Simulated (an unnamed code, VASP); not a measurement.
# Al53P54H36 (AlP(100) slab, H on both faces) in two plane-wave programs

One calculation is typed for both programs; each brings its own data sets. How far apart do they land? Of the first pair: The structure shown is the start of the unnamed-code relaxation below; VASP solves that cell, so the two are compared at the walk's first step.

Method: plane waves, with VASP 6.6.1 beside it; LDA, in the unnamed code.

In doubt: warnings of the run leave room for a lower electronic state (step 2), so energies may not be the lowest and differences between runs may mislead.

**1. The structure**

The cell holds 143 atoms: 53 Al, 54 P and 36 H. Cell: a = 11.589 Å, b = 11.589 Å, c = 26.755 Å, α = 90.0°, β = 90.0°, γ = 90.0°. It derives from AlP (zinc-blende). As first built, before any earlier steps moved the atoms or strained the cell (in the runner's words): zinc-blende AlP (a = 5.463 A), (100) slab of 12 atomic planes, 3 x 3 surface cells, H on the broken bonds of both faces; displaced by a Gaussian of 0.02 A. Vacuum lies along c. Nearest the centre at fractional (0.763, 0.002, 0.376): P86 at 2.33 Å, P104 at 2.33 Å, P91 at 2.35 Å, P103 at 2.36 Å, Al31 at 3.75 Å, Al19 at 3.76 Å, Al21 at 3.78 Å, Al49 at 3.79 Å.

**2. The unnamed code: relaxation, LDA**

The unnamed code runs on its default PAW (the set named soft_2) files.

The two programs are compared at the cell with which this relaxation starts, whose forces are those of its first step.

input.yaml

```yaml
crystal:
  lattice:
    - [11.58877, 0.0, 0.0]
    - [0.0, 11.58877, 0.0]
    - [0.0, 0.0, 26.7553]
  atoms:
    - { symbol: Al, position: [0.25691, 0.18683, 0.27451] }
    - { symbol: P, position: [0.21027, 0.33329, 0.21935] }
[... 5 atom lines left out ...]
    - { symbol: P, position: [0.09647, 0.16573, 0.52356] }
[... 5 atom lines left out ...]
    - { symbol: P, position: [0.2785, 0.66066, 0.23241] }
[... 4 atom lines left out ...]
    - { symbol: Al, position: [0.09713, 0.66594, 0.57285] }
    - { symbol: P, position: [0.09636, 0.49988, 0.52261] }
    - { symbol: Al, position: [0.26698, 0.49975, 0.67156] }
[... 4 atom lines left out ...]
    - { symbol: P, position: [0.28092, 0.00582, 0.23242] }
[... 4 atom lines left out ...]
    - { symbol: Al, position: [0.09658, 0.00018, 0.57465] }
    - { symbol: P, position: [0.09632, 0.8341, 0.52373] }
    - { symbol: Al, position: [0.26432, 0.8313, 0.67407] }
[... 3 atom lines left out ...]
    - { symbol: Al, position: [0.59604, 0.16968, 0.27969] }
    - { symbol: P, position: [0.57354, 0.33334, 0.22916] }
    - { symbol: Al, position: [0.42973, 0.33279, 0.37503] }
[... 4 atom lines left out ...]
    - { symbol: P, position: [0.42935, 0.16606, 0.52329] }
[... 4 atom lines left out ...]
    - { symbol: Al, position: [0.59575, 0.49638, 0.28013] }
    - { symbol: P, position: [0.61361, 0.66451, 0.23108] }
    - { symbol: Al, position: [0.4282, 0.66438, 0.37512] }
[... 3 atom lines left out ...]
    - { symbol: Al, position: [0.43018, 0.66671, 0.57297] }
[... 1 atom line left out ...]
    - { symbol: Al, position: [0.59194, 0.49991, 0.67247] }
[... 9 atom lines left out ...]
    - { symbol: Al, position: [0.42815, 0.9998, 0.57366] }
[... 1 atom line left out ...]
    - { symbol: Al, position: [0.59528, 0.83685, 0.67486] }
[... 2 atom lines left out ...]
    - { symbol: P, position: [0.42856, 0.83068, 0.72562] }
    - { symbol: Al, position: [0.92925, 0.18871, 0.2747] }
    - { symbol: P, position: [0.90908, 0.33352, 0.2159] }
    - { symbol: Al, position: [0.76267, 0.33278, 0.37581] }
[... 2 atom lines left out ...]
    - { symbol: P, position: [0.92905, 0.33281, 0.42453] }
[... 1 atom line left out ...]
    - { symbol: P, position: [0.76146, 0.16608, 0.52406] }
[... 3 atom lines left out ...]
    - { symbol: P, position: [0.76186, 0.1606, 0.7234] }
    - { symbol: Al, position: [0.92902, 0.47776, 0.27497] }
    - { symbol: P, position: [0.94629, 0.66037, 0.23266] }
    - { symbol: Al, position: [0.76307, 0.66513, 0.37576] }
[... 3 atom lines left out ...]
    - { symbol: Al, position: [0.76027, 0.66674, 0.57364] }
    - { symbol: P, position: [0.76103, 0.49989, 0.52356] }
    - { symbol: Al, position: [0.92939, 0.49981, 0.66986] }
[... 2 atom lines left out ...]
    - { symbol: P, position: [0.76374, 0.49724, 0.7204] }
[... 1 atom line left out ...]
    - { symbol: P, position: [0.94904, 0.0062, 0.23256] }
[... 3 atom lines left out ...]
    - { symbol: Al, position: [0.7617, 0.99945, 0.57448] }
    - { symbol: P, position: [0.76095, 0.83353, 0.5235] }
    - { symbol: Al, position: [0.9282, 0.83166, 0.67286] }
    - { symbol: P, position: [0.92909, 0.99976, 0.62356] }
[... 22 atom lines left out ...]
    - { symbol: H, position: [0.72988, 0.00179, 0.21091] }
    - { symbol: H, position: [0.55506, 0.99972, 0.18466] }
[... 3 atom lines left out ...]
    - { symbol: H, position: [0.78868, 0.33381, 0.22936] }
[... 6 atom lines left out ...]
    - { symbol: H, position: [0.88977, 0.99928, 0.18591] }
    - { symbol: H, position: [0.06232, 0.00379, 0.21234] }
[... 1 atom line left out ...]
    - { symbol: H, position: [0.60754, 0.66471, 0.79237] }
kpoints:
  mp_grid: { grid: [1, 1, 1] }
hamiltonian:
  xc: lda
scf:
  occupations: { method: gaussian, width: 0.025 }
output:
  forces: true
  eigenvalues: true
relax:
  f_tol: 0.05
  max_steps: 90
```

On the command line:

```
$ dft run input.yaml --threads 4 --pin off --max-ram 15872MiB --backend cpu --events-out ev --progress --plain --runs-dir out
```

Numbers of over 12 decimals in the logs are rounded to 6 here.

Log:

```text
Engine: dft, x86_64-unknown-linux-gnu
Pseudopotentials: kind: paw
Pseudopotential: Al, paw, valence charge 3, recommended cutoff 420 eV (normal), Al.paw
Pseudopotential: P, paw, valence charge 5, recommended cutoff 420 eV (normal), P.paw
Pseudopotential: H, paw, valence charge 1, recommended cutoff 420 eV (normal), H.paw
Functional definition: SPW92
  exchange = slater_x
  correlation = pw_c
Crystal: 143 atoms, lattice volume = 3593.226 Å³
Basis set: ecut = 420 eV, 70409 PW (Γ)
Bands: 376, of which v1, the nominal top of the filled ones, is band 233 counted from 1 (232 counted from 0)
Symmetry: 1 space group operations
Space group: P1 (ITA 1), of the structure as read, at distance tolerance 1.5e-4 Å
k-points: 1
Non-local potential: Al, projectors of the file, l = 0: 2, l = 1: 2, l = 2: 1
Non-local potential: P, projectors of the file, l = 0: 2, l = 1: 2, l = 2: 2
Non-local potential: H, projectors of the file, l = 0: 2, l = 1: 1
PAW form: soft (Blöchl's): semilocal exchange-correlation on the pseudo side does not see the compensation charge
PAW frozen core: Al, regenerated for the run's functional, and the local potential with it (the file was generated under x = pbe(κ = 0.804, μ = 0.219515), c = pbe(β = 0.066725))
PAW frozen core: P, regenerated for the run's functional, and the local potential with it (the file was generated under x = pbe(κ = 0.804, μ = 0.219515), c = pbe(β = 0.066725))
PAW one-centre angular grid: Al, 110 points (default); XC on 64 Gauss nodes
PAW one-centre angular grid: P, 110 points (default); XC on 64 Gauss nodes
PAW one-centre angular grid: H, 110 points (default); XC on 64 Gauss nodes
Initial density: superposition of atomic densities (neutral atoms: chi_scale 0, normalization atom), corrected by the library's trained network
Initial wavefunctions: pseudopotential atomic-orbital guess
Functional: x = slater, c = lda
SCF iter   1: F=—  HF=-66985.106505 eV  |F-HF|=—  |Δ(HF+E_count)|=         —  Δρ=6.14e-3  dr2=5.80e0  ethr=1.77e-3  ⟨swp⟩=8.0  Hψ=2072  notcnv=0  defer=104
preconditioner: auto → LDOS  [insulator: Δε(μ)=0.197 eV  Ē_g=8.688 eV  σ=0.025 eV  W_gap=0.50  n_scr=428 (ndim 8)  ℏωp=13.4 eV  f_vac=0.301  D(μ)=45.14/eV (n_scr^D=192)  ε∞_Penn≈3.4  β→1.0]
SCF iter   2: F=—  HF=-66993.742846 eV  |F-HF|=—  |Δ(HF+E_count)|=    8.64e0  Δρ=1.10e-2  dr2=7.87e1  ethr=1.25e-3  ⟨swp⟩=3.0  Hψ=627  notcnv=0  defer=137  recentre
SCF iter   3: F=—  HF=-66984.215224 eV  |F-HF|=—  |Δ(HF+E_count)|=    9.53e0  Δρ=4.30e-3  dr2=4.34e0  ethr=1.25e-3  ⟨swp⟩=3.0  Hψ=622  notcnv=0  defer=123
SCF iter   4: F=—  HF=-66984.113443 eV  |F-HF|=—  |Δ(HF+E_count)|=   1.02e-1  Δρ=2.34e-3  dr2=2.20e0  ethr=9.34e-4  ⟨swp⟩=3.0  Hψ=446  notcnv=0  defer=136
SCF iter   5: F=—  HF=-66984.067624 eV  |F-HF|=—  |Δ(HF+E_count)|=   4.58e-2  Δρ=2.70e-3  dr2=2.43e0  ethr=4.73e-4  ⟨swp⟩=6.0  Hψ=348  notcnv=0  defer=136
SCF iter   6: F=—  HF=-66983.929983 eV  |F-HF|=—  |Δ(HF+E_count)|=   1.38e-1  Δρ=1.17e-3  dr2=2.47e-1  ethr=4.73e-4  ⟨swp⟩=1.0  Hψ=433  notcnv=0  defer=136
SCF iter   7: F=—  HF=-66983.942914 eV  |F-HF|=—  |Δ(HF+E_count)|=   1.29e-2  Δρ=1.75e-3  dr2=1.12e0  ethr=5.30e-5  ⟨swp⟩=3.0  Hψ=280  notcnv=0  defer=139  recentre
SCF iter   8: F=—  HF=-66983.908663 eV  |F-HF|=—  |Δ(HF+E_count)|=   3.43e-2  Δρ=5.45e-4  dr2=5.81e-2  ethr=5.30e-5  ⟨swp⟩=2.0  Hψ=401  notcnv=0  defer=139
SCF iter   9: F=—  HF=-66983.903272 eV  |F-HF|=—  |Δ(HF+E_count)|=   5.39e-3  Δρ=3.98e-4  dr2=7.21e-2  ethr=1.25e-5  ⟨swp⟩=2.0  Hψ=377  notcnv=0  defer=139
SCF iter  10: F=—  HF=-66983.904020 eV  |F-HF|=—  |Δ(HF+E_count)|=   7.48e-4  Δρ=1.12e-3  dr2=4.13e-1  ethr=1.25e-5  ⟨swp⟩=2.0  Hψ=238  notcnv=0  defer=139  recentre
SCF iter  11: F=—  HF=-66983.900855 eV  |F-HF|=—  |Δ(HF+E_count)|=   3.17e-3  Δρ=3.28e-4  dr2=2.07e-2  ethr=1.25e-5  ⟨swp⟩=1.0  Hψ=433  notcnv=0  defer=139
SCF iter  12: F=—  HF=-66983.900028 eV  |F-HF|=—  |Δ(HF+E_count)|=   8.26e-4  Δρ=2.05e-4  dr2=7.47e-3  ethr=4.44e-6  ⟨swp⟩=2.0  Hψ=325  notcnv=0  defer=139
SCF iter  13: F=—  HF=-66983.899748 eV  |F-HF|=—  |Δ(HF+E_count)|=   2.80e-4  Δρ=2.21e-4  dr2=1.13e-2  ethr=1.61e-6  ⟨swp⟩=2.0  Hψ=342  notcnv=0  defer=139
SCF iter  14: F=—  HF=-66983.899590 eV  |F-HF|=—  |Δ(HF+E_count)|=   1.58e-4  Δρ=9.15e-5  dr2=7.05e-4  ethr=1.61e-6  ⟨swp⟩=1.0  Hψ=237  notcnv=0  defer=139
SCF iter  15: F=—  HF=-66983.899550 eV  |F-HF|=—  |Δ(HF+E_count)|=   3.96e-5  Δρ=7.76e-5  dr2=6.38e-4  ethr=1.52e-7  ⟨swp⟩=2.0  Hψ=414  notcnv=0  defer=139
SCF iter  16: F=—  HF=-66983.899525 eV  |F-HF|=—  |Δ(HF+E_count)|=   2.54e-5  Δρ=5.81e-5  dr2=3.51e-4  ethr=1.37e-7  ⟨swp⟩=2.0  Hψ=238  notcnv=0  defer=139
SCF iter  17: F=—  HF=-66983.899505 eV  |F-HF|=—  |Δ(HF+E_count)|=   1.93e-5  Δρ=4.84e-5  dr2=2.37e-4  ethr=7.54e-8  ⟨swp⟩=2.0  Hψ=414  notcnv=0  defer=139
[...]
- { symbol: Al, position: [0.605715, 0.173154, 0.283234] }
    - { symbol: P, position: [0.578353, 0.333826, 0.227984] }
    - { symbol: Al, position: [0.430917, 0.331352, 0.375108] }
    - { symbol: P, position: [0.426620, 0.166455, 0.323523] }
    - { symbol: Al, position: [0.595338, 0.156105, 0.470122] }
    - { symbol: P, position: [0.596633, 0.331388, 0.424150] }
    - { symbol: Al, position: [0.429599, 0.331377, 0.572877] }
    - { symbol: P, position: [0.431189, 0.166126, 0.522997] }
    - { symbol: Al, position: [0.591787, 0.163117, 0.673183] }
    - { symbol: P, position: [0.594788, 0.331708, 0.624022] }
    - { symbol: Al, position: [0.392037, 0.999219, 0.772749] }
    - { symbol: P, position: [0.428611, 0.167792, 0.726081] }
    - { symbol: Al, position: [0.599242, 0.499017, 0.279063] }
    - { symbol: P, position: [0.609091, 0.670440, 0.230380] }
    - { symbol: Al, position: [0.429778, 0.665524, 0.375582] }
    - { symbol: P, position: [0.427051, 0.499116, 0.323819] }
    - { symbol: Al, position: [0.595326, 0.498885, 0.473061] }
    - { symbol: P, position: [0.596300, 0.666523, 0.424121] }
    - { symbol: Al, position: [0.429991, 0.667415, 0.572572] }
    - { symbol: P, position: [0.429828, 0.499177, 0.523917] }
    - { symbol: Al, position: [0.592690, 0.499667, 0.672394] }
    - { symbol: P, position: [0.595656, 0.667116, 0.623670] }
    - { symbol: Al, position: [0.445681, 0.333170, 0.775984] }
    - { symbol: P, position: [0.429575, 0.499565, 0.726108] }
    - { symbol: Al, position: [0.606660, 0.835197, 0.284115] }
    - { symbol: P, position: [0.613980, 0.00311864, 0.232861] }
    - { symbol: Al, position: [0.434007, 0.0027556, 0.378512] }
    - { symbol: P, position: [0.430466, 0.834345, 0.326186] }
    - { symbol: Al, position: [0.594654, 0.842982, 0.469734] }
    - { symbol: P, position: [0.608838, -5.173243748627143e-5, 0.416993] }
    - { symbol: Al, position: [0.427713, 0.999383, 0.572297] }
    - { symbol: P, position: [0.430823, 0.832877, 0.522767] }
    - { symbol: Al, position: [0.591569, 0.835389, 0.672683] }
    - { symbol: P, position: [0.594074, -0.000610039, 0.622467] }
    - { symbol: Al, position: [0.408216, 0.665458, 0.775890] }
    - { symbol: P, position: [0.429204, 0.830590, 0.726149] }
    - { symbol: Al, position: [0.919599, 0.189247, 0.278041] }
    - { symbol: P, position: [0.918406, 0.333665, 0.217068] }
    - { symbol: Al, position: [0.762649, 0.324969, 0.373253] }
    - { symbol: P, position: [0.766062, 0.151919, 0.330963] }
    - { symbol: Al, position: [0.928955, 0.156462, 0.470800] }
    - { symbol: P, position: [0.928347, 0.331289, 0.424631] }
    - { symbol: Al, position: [0.759601, 0.330499, 0.571703] }
    - { symbol: P, position: [0.761335, 0.164994, 0.521867] }
    - { symbol: Al, position: [0.926673, 0.168286, 0.670153] }
    - { symbol: P, position: [0.928585, 0.333365, 0.620732] }
    - { symbol: Al, position: [0.798489, 0.00146691, 0.766626] }
    - { symbol: P, position: [0.761960, 0.166955, 0.720705] }
[...]
- { symbol: Al, position: [0.760496, 0.668511, 0.571394] }
[...]
- { symbol: Al, position: [0.929393, 0.499417, 0.669386] }
    - { symbol: P, position: [0.929248, 0.665440, 0.620621] }
    - { symbol: Al, position: [0.743413, 0.331182, 0.770520] }
    - { symbol: P, position: [0.764491, 0.496912, 0.720953] }
    - { symbol: Al, position: [0.921468, 0.834118, 0.283437] }
    - { symbol: P, position: [0.942523, 0.00543515, 0.235036] }
    - { symbol: P, position: [0.763894, 0.845981, 0.334356] }
    - { symbol: Al, position: [0.929579, 0.842520, 0.470969] }
    - { symbol: P, position: [0.914814, -0.000813739, 0.418301] }
    - { symbol: Al, position: [0.761443, 0.999026, 0.571548] }
    - { symbol: P, position: [0.761064, 0.833766, 0.521422] }
    - { symbol: Al, position: [0.931646, 0.830554, 0.670090] }
    - { symbol: P, position: [0.928557, 0.999444, 0.622246] }
    - { symbol: Al, position: [0.725187, 0.667059, 0.760946] }
    - { symbol: P, position: [0.764657, 0.835703, 0.719670] }
    - { symbol: H, position: [0.089683, 0.365179, 0.100139] }
    - { symbol: H, position: [0.319640, 0.333967, 0.190457] }
    - { symbol: H, position: [0.109109, 0.999327, 0.832200] }
    - { symbol: H, position: [0.250835, 0.999444, 0.759985] }
    - { symbol: H, position: [0.383379, 0.665730, 0.205984] }
    - { symbol: H, position: [0.204708, 0.667385, 0.187054] }
    - { symbol: H, position: [0.253519, 0.333981, 0.793362] }
    - { symbol: H, position: [0.061611, 0.337399, 0.826673] }
    - { symbol: H, position: [0.386609, 0.000332716, 0.208031] }
    - { symbol: H, position: [0.209171, 0.997104, 0.186417] }
    - { symbol: H, position: [0.032419, 0.659227, 0.818816] }
    - { symbol: H, position: [0.870869, 0.665689, 0.812175] }
    - { symbol: H, position: [0.464579, 0.336678, 0.208019] }
    - { symbol: H, position: [0.645731, 0.335689, 0.183618] }
    - { symbol: H, position: [0.583841, 0.00108094, 0.776597] }
    - { symbol: H, position: [0.411355, 0.998839, 0.831654] }
    - { symbol: H, position: [0.715953, 0.667624, 0.204507] }
    - { symbol: H, position: [0.534940, 0.665009, 0.187750] }
    - { symbol: H, position: [0.424341, 0.335261, 0.834565] }
    - { symbol: H, position: [0.601405, 0.333319, 0.783438] }
    - { symbol: H, position: [0.721716, 0.00157443, 0.207597] }
    - { symbol: H, position: [0.541818, 0.997669, 0.189739] }
    - { symbol: H, position: [0.255392, 0.664151, 0.785363] }
    - { symbol: H, position: [0.437758, 0.663441, 0.833798] }
[...]
- { symbol: H, position: [0.049977, 0.667815, 0.206529] }
    - { symbol: H, position: [0.871253, 0.668356, 0.189950] }
    - { symbol: H, position: [0.823800, 0.333207, 0.819502] }
    - { symbol: H, position: [1.000113, 0.336071, 0.813432] }
    - { symbol: H, position: [0.878427, 0.995985, 0.189648] }
    - { symbol: H, position: [0.053227, -9.094132776997911e-5, 0.212322] }
    - { symbol: H, position: [0.808707, 0.670352, 0.825341] }
    - { symbol: H, position: [0.614693, 0.667411, 0.797319] }
```

The job ended after 10 min (4 threads of Intel Xeon Platinum 8375C at 2.90GHz (Ice Lake), shared host; peak memory 4.2 GiB).

**3. VASP: single point, LDA, start cell, pair 1**

The same cell, functional (in two slightly different forms), mesh and smearing now go to VASP, with its own data sets.

Lines of VASP's logs that name or quote its potential files are left out.

INCAR

```
SYSTEM = Al53P54H36
PREC = Accurate
ENCUT = 400
EDIFF = 1E-06
NELM = 120
ISMEAR = 0
SIGMA = 0.025
LREAL = Auto
ALGO = Normal
GGA = PW92
NBANDS = 332
LORBIT = 11
LWAVE = .FALSE.
LCHARG = .FALSE.
ISIF = 2
LASPH = .TRUE.
GGA_COMPAT = .FALSE.
```

POSCAR

```
Al53P54H36
1.0
   11.5887700000      0.0000000000      0.0000000000
    0.0000000000     11.5887700000      0.0000000000
    0.0000000000      0.0000000000     26.7553000000
Al P H
53 54 36
Direct
    0.2569125110      0.1868274200      0.2745100971
    0.0954372207      0.3330465615      0.3753686186
[... 5 atom lines left out ...]
    0.0952128656      0.6639703782      0.3755704477
[... 5 atom lines left out ...]
    0.0951438332      0.0027440358      0.3755816605
[... 4 atom lines left out ...]
    0.5960425481      0.1696815106      0.2796903791
    0.4297263644      0.3327876902      0.3750284990
    0.5959303705      0.1660314253      0.4741116713
[... 4 atom lines left out ...]
    0.4281990237      0.6643759433      0.3751182009
[... 4 atom lines left out ...]
    0.5980790023      0.8334361628      0.2793614723
    0.4281386204      0.0023557289      0.3750284990
    0.5949725467      0.8337036631      0.4735884105
[... 3 atom lines left out ...]
    0.9292530614      0.1887085515      0.2747007135
    0.7626693773      0.3327790611      0.3758096527
    0.9285799960      0.1665923131      0.4749115129
[... 4 atom lines left out ...]
    0.7630663133      0.6651266700      0.3757610642
[... 4 atom lines left out ...]
    0.9324975817      0.8334620499      0.2787485096
    0.9289337868      0.8334793080      0.4748292862
    0.7617029245      0.9994503299      0.5744805702
[... 3 atom lines left out ...]
    0.0937286701      0.1674897336      0.3246011071
[... 1 atom line left out ...]
    0.0964727059      0.1657294087      0.5235598181
[... 9 atom lines left out ...]
    0.0979569014      0.8333412433      0.3268212279
[... 1 atom line left out ...]
    0.0963173831      0.8341005991      0.5237317466
[... 2 atom lines left out ...]
    0.5735380027      0.3333399489      0.2291583350
    0.4245920835      0.1675760240      0.3236816631
    0.5956197250      0.3326582545      0.4239309595
    0.4293466865      0.1660573124      0.5232907125
[... 2 atom lines left out ...]
    0.6136112806      0.6645140080      0.2310794497
[... 1 atom line left out ...]
    0.5952141599      0.6664123975      0.4234600247
[... 3 atom lines left out ...]
    0.6163812035      0.0016308892      0.2307692308
    0.4310207209      0.8332808400      0.3260587622
    0.5952573051      0.0004659683      0.4233217344
    0.4287512825      0.8337122922      0.5230290821
[... 3 atom lines left out ...]
    0.7652839775      0.1669029586      0.3249898151
    0.9290459643      0.3328135773      0.4245289718
    0.7614613113      0.1660831995      0.5240606534
[... 2 atom lines left out ...]
    0.9462867932      0.6603720671      0.2326604448
[... 1 atom line left out ...]
    0.9291408838      0.6668438497      0.4245401846
[... 3 atom lines left out ...]
    0.9490394580      0.0061956532      0.2325595303
    0.7653702679      0.8333239852      0.3260400743
    0.9290804805      0.0000172581      0.4245588724
    0.7609521977      0.8335310822      0.5235000168
[... 22 atom lines left out ...]
    0.7298790122      0.0017862120      0.2109114830
    0.5550632207      0.9997178303      0.1846587405
[... 3 atom lines left out ...]
    0.7886773143      0.3338059173      0.2293601642
[... 6 atom lines left out ...]
    0.8897665585      0.9992777491      0.1859108289
    0.0623189519      0.0037881501      0.2123392375
[... 1 atom line left out ...]
    0.6075364340      0.6647124760      0.7923701098
```

KPOINTS

```
Automatic mesh
0
Gamma
1 1 1
0 0 0
```

Potentials, in the order of the species: Al, P and H (LDA family, release 64).

On the command line:

```
$ export OMP_NUM_THREADS=3
$ mpirun -np 1 vasp_gam
```

Log:

```text
[banner, memory and clock lines left out]
running    1 mpi-ranks, on    1 nodes
[...]
Offloading initialized ...    1 GPUs detected
[...]
|                                                                             |
|               ----> ADVICE to this user running VASP <----                  |
|                                                                             |
|     You enforced a specific xc type in the INCAR file but a different       |
|     [... a line on the potential file left out ...]
|     I HOPE YOU KNOW WHAT YOU ARE DOING!                                     |
|                                                                             |

 LDA part: xc-table for (Slater(with rela. corr.)+PW92), standard interpolation
 POSCAR, INCAR and KPOINTS ok, starting setup
[...]
entering main loop
       N       E                     dE             d eps       ncg     rms          rms(c)
DAV:   1     0.262447702032E+04    0.26245E+04   -0.16126E+05   664   0.953E+02
DAV:   2    -0.354664660076E+03   -0.29791E+04   -0.27954E+04   960   0.197E+02
DAV:   3    -0.726673211352E+03   -0.37201E+03   -0.36666E+03   808   0.721E+01
DAV:   4    -0.745984794805E+03   -0.19312E+02   -0.19246E+02   864   0.182E+01
[...]
DAV:  34    -0.709728326712E+03   -0.33461E-05   -0.37649E-07   544   0.766E-04    0.435E-03
DAV:  35    -0.709728328699E+03   -0.19871E-05   -0.20976E-07   560   0.463E-04    0.364E-03
DAV:  36    -0.709728329223E+03   -0.52415E-06   -0.36957E-08   552   0.290E-04
   1 F= -.70972833E+03 E0= -.70971725E+03  d E =-.221511E-01
```

From OUTCAR (step 3):

```text
  FREE ENERGIE OF THE ION-ELECTRON SYSTEM (eV)
  ---------------------------------------------------
  free  energy   TOTEN  =      -709.7283292230 eV

  energy  without entropy=     -709.7061780983  energy(sigma->0) =     -709.71725366
```

(Part 1 of 2 ends here.)

[Lines on the potential files, build, host, timing and source positions are cut from VASP's logs without a mark.]

[Logs are printed without paths, hosts, clocks, repeated set-up lines and the standing remarks that a program may print on its own settings, such as how far it seeks lower states.]

[Hosts, paths, dates, database ids (printed as entryN), source tags and the programs' standing remarks are cut or masked in the printed files.]

[VASP runs that did not converge can be left out without a line of their own.]
